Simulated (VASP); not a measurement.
Computed with revPBE GGA, VASP's PBE PAW potentials (set 64) (plane waves; VASP).

The input files of a VASP run:

POSCAR:
```
ZrSe2
1
    3.7707520000     0.0000000000     0.0000000000
   -1.8853760000     3.2655670000     0.0000000000
    0.0000000000     0.0000000000    19.1247000000
Zr Se
1 2
Direct
  0.0000000000   0.0000000000   0.4999970000
  0.6666670000   0.3333330000   0.4183070000
  0.3333330000   0.6666670000   0.5816930000
```

**INCAR**
```
SYSTEM=ZrSe2
PREC=Accurate; ENCUT=300; LREAL=.FALSE.
LASPH=.TRUE.
EDIFF=1E-6; NELM=100; ALGO=Normal
LMAXMIX=4
ISMEAR=-1; SIGMA=0.05
GGA=RE
ISIF=2
LWAVE=.FALSE.; LCHARG=.FALSE.
```

**KPOINTS**
```
Automatic mesh
0
Gamma
7 7 1
0 0 0
```

POTCAR, in this order: Zr_sv Se (PBE.64 set). Program: vasp_std.

What VASP printed:

**OSZICAR**
```
       N       E                     dE             d eps       ncg     rms          rms(c)
DAV:   1     0.112703660695E+03    0.11270E+03   -0.87867E+03   336   0.761E+02
DAV:   2    -0.787970320374E+01   -0.12058E+03   -0.11855E+03   336   0.201E+02
DAV:   3    -0.200935570879E+02   -0.12214E+02   -0.12124E+02   496   0.550E+01
DAV:   4    -0.202973869836E+02   -0.20383E+00   -0.20374E+00   352   0.705E+00
DAV:   5    -0.203053880847E+02   -0.80011E-02   -0.80008E-02   440   0.103E+00    0.137E+01
DAV:   6    -0.187753882295E+02    0.15300E+01   -0.71078E+00   296   0.141E+01    0.565E+00
DAV:   7    -0.187181643678E+02    0.57224E-01   -0.53519E-01   360   0.431E+00    0.212E+00
DAV:   8    -0.187214794953E+02   -0.33151E-02   -0.75957E-02   360   0.167E+00    0.496E-01
DAV:   9    -0.187201131803E+02    0.13663E-02   -0.69746E-03   360   0.644E-01    0.190E-01
DAV:  10    -0.187188124900E+02    0.13007E-02   -0.16558E-03   392   0.257E-01    0.833E-02
DAV:  11    -0.187184492649E+02    0.36323E-03   -0.12418E-04   344   0.622E-02    0.332E-02
DAV:  12    -0.187177351013E+02    0.71416E-03   -0.64189E-04   368   0.100E-01    0.246E-02
DAV:  13    -0.187177883067E+02   -0.53205E-04   -0.85685E-05   320   0.487E-02    0.152E-02
DAV:  14    -0.187178188711E+02   -0.30564E-04   -0.19476E-05   320   0.219E-02    0.116E-02
DAV:  15    -0.187178556278E+02   -0.36757E-04   -0.15390E-05   360   0.185E-02    0.269E-03
DAV:  16    -0.187178625421E+02   -0.69143E-05   -0.17462E-06   320   0.462E-03    0.327E-03
DAV:  17    -0.187178934295E+02   -0.30887E-04   -0.19205E-06   280   0.462E-03    0.709E-04
DAV:  18    -0.187179195504E+02   -0.26121E-04   -0.24545E-06   304   0.414E-03    0.728E-04
DAV:  19    -0.187179292050E+02   -0.96546E-05   -0.52453E-07   296   0.209E-03    0.582E-04
DAV:  20    -0.187179330134E+02   -0.38084E-05   -0.21075E-07   280   0.137E-03    0.173E-04
DAV:  21    -0.187179339867E+02   -0.97330E-06   -0.65196E-08   264   0.748E-04
   1 F= -.18717934E+02 E0= -.18717756E+02  d E =-.355800E-03
```

File OUTCAR:
```
------------------------ aborting loop because EDIFF is reached ----------------------------------------
  FORCE on cell =-STRESS in cart. coord.  units (eV):
  Direction    XX          YY          ZZ          XY          YZ          ZX
  --------------------------------------------------------------------------------------
  Total        1.7495599      1.7495599      1.4003097     -0.0000000     -0.0000000      0.0000000
  in kB       11.9030483     11.9030481      9.5269413     -0.0000000     -0.0000000      0.0000000
  external PRESSURE =      11.1110126 kB  Pullay stress =       0.0000000 kB
  volume of cell :      235.49
      direct lattice vectors                 reciprocal lattice vectors
     3.770752000  0.000000000  0.000000000     0.265199090  0.153112767  0.000000000
    -1.885376000  3.265567000  0.000000000     0.000000000  0.306225534  0.000000000
     0.000000000  0.000000000 19.124700000     0.000000000  0.000000000  0.052288402
  FREE ENERGIE OF THE ION-ELECTRON SYSTEM (eV)
  ---------------------------------------------------
  free  energy   TOTEN  =       -18.7179339867 eV

  energy  without entropy=      -18.7175781867  energy(sigma->0) =      -18.71775609
```
(Selected blocks of OUTCAR.)

At this cut-off the stress carries a Pulay error, which pulls relaxed volumes low. The cell holds a wide vacuum, so values per volume refer to the whole cell.

The cell is a sheet with vacuum, built from a database entry that may be metastable or hypothetical.
